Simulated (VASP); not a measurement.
These are PBE GGA + U (Dudarev), VASP's PBE PAW potentials (set 64) (plane waves; VASP) values and carry that method's errors.

VASP ran on this input.

**KPOINTS**
```
Regular mesh
0
G
 9 9 5
0 0 0
```

**INCAR**
```
SYSTEM = TiSe2
PREC = Accurate
ENCUT = 400
EDIFF = 1E-6
NELM = 100
ALGO = Normal
LREAL = .FALSE.
LASPH = .TRUE.
ISMEAR = 1
SIGMA = 0.1
GGA = PE
LMAXMIX = 4
LWAVE = .FALSE.
LCHARG = .FALSE.
ISIF = 2
LDAU = .TRUE.
LDAUTYPE = 2
LDAUL = 2 -1
LDAUU = 1.0 0
LDAUJ = 0 0
LDAUPRINT = 1
LORBIT = 10
```

File POSCAR:
```
TiSe2
1
    1.7700000000    -3.0657300000     0.0000000000
    1.7700000000     3.0657300000     0.0000000000
    0.0000000000     0.0000000000     6.0100000000
Ti Se
1 2
Direct
  0.0000000000   0.0000000000   0.0000000000
  0.3333330000   0.6666670000   0.2550000000
  0.6666670000   0.3333330000   0.7450000000
```

POTCAR, in this order: Ti_sv Se (PBE.64 set). Program: vasp_std.

The resulting files:

OSZICAR:
```
       N       E                     dE             d eps       ncg     rms          rms(c)
DAV:   1     0.174138886803E+03    0.17414E+03   -0.10114E+04  1600   0.121E+03
DAV:   2    -0.521008640982E+01   -0.17935E+03   -0.17755E+03  1840   0.332E+02
DAV:   3    -0.203865011114E+02   -0.15176E+02   -0.14868E+02  2456   0.913E+01
DAV:   4    -0.207595990085E+02   -0.37310E+00   -0.37295E+00  1992   0.145E+01
DAV:   5    -0.207787972022E+02   -0.19198E-01   -0.19197E-01  2472   0.257E+00    0.126E+01
DAV:   6    -0.189303851291E+02    0.18484E+01   -0.46320E+01  2160   0.497E+01    0.109E+01
DAV:   7    -0.177577613009E+02    0.11726E+01   -0.27516E+01  2280   0.347E+01    0.488E+00
DAV:   8    -0.175481655917E+02    0.20960E+00   -0.48345E+00  2032   0.159E+01    0.262E+00
DAV:   9    -0.174602076364E+02    0.87958E-01   -0.87749E-01  2048   0.677E+00    0.369E-01
DAV:  10    -0.174630224522E+02   -0.28148E-02   -0.17801E-02  1672   0.114E+00    0.282E-01
DAV:  11    -0.174636711794E+02   -0.64873E-03   -0.34914E-02  2432   0.118E+00    0.290E-01
DAV:  12    -0.174621190600E+02    0.15521E-02   -0.10240E-02  2264   0.663E-01    0.415E-02
DAV:  13    -0.174621561146E+02   -0.37055E-04   -0.15420E-04  1832   0.101E-01    0.324E-02
DAV:  14    -0.174621375217E+02    0.18593E-04   -0.78908E-05  2480   0.573E-02    0.969E-03
DAV:  15    -0.174621364599E+02    0.10619E-05   -0.10808E-05  1984   0.199E-02    0.194E-03
DAV:  16    -0.174621365232E+02   -0.63311E-07   -0.54079E-07  1040   0.499E-03
   1 F= -.17462137E+02 E0= -.17461911E+02  d E =-.677894E-03
```

File OUTCAR:
```
------------------------ aborting loop because EDIFF is reached ----------------------------------------
  FORCE on cell =-STRESS in cart. coord.  units (eV):
  Direction    XX          YY          ZZ          XY          YZ          ZX
  --------------------------------------------------------------------------------------
  Total        0.6535386      0.6535386      1.1005683      0.0000000      0.0000000     -0.0000000
  in kB       16.0535159     16.0535167     27.0343499      0.0000000      0.0000000     -0.0000000
  external PRESSURE =      19.7137942 kB  Pullay stress =       0.0000000 kB
  volume of cell :       65.22
      direct lattice vectors                 reciprocal lattice vectors
     1.770000000 -3.065730000  0.000000000     0.282485876 -0.163093293  0.000000000
     1.770000000  3.065730000  0.000000000     0.282485876  0.163093293  0.000000000
     0.000000000  0.000000000  6.010000000     0.000000000  0.000000000  0.166389351
  FREE ENERGIE OF THE ION-ELECTRON SYSTEM (eV)
  ---------------------------------------------------
  free  energy   TOTEN  =       -17.4621365232 eV

  energy  without entropy=      -17.4614586295  energy(sigma->0) =      -17.46191056

 total charge

# of ion       s       p       d       tot
------------------------------------------
    1        2.182   6.165   1.791  10.138
    2        1.473   2.363   0.035   3.871
    3        1.473   2.363   0.035   3.871
--------------------------------------------------
tot          5.127  10.892   1.861  17.880
```
(Selected blocks of OUTCAR.)

The compound is TiSe2 in the 1T layered structure. The cell was not relaxed at this level. The run is one of a series of settings (LDAU = .TRUE., LDAUJ = 0 0, LDAUL = 2 -1, LDAUTYPE = 2, LDAUU = 1.0 0 against the base run), some of them coarse on purpose.
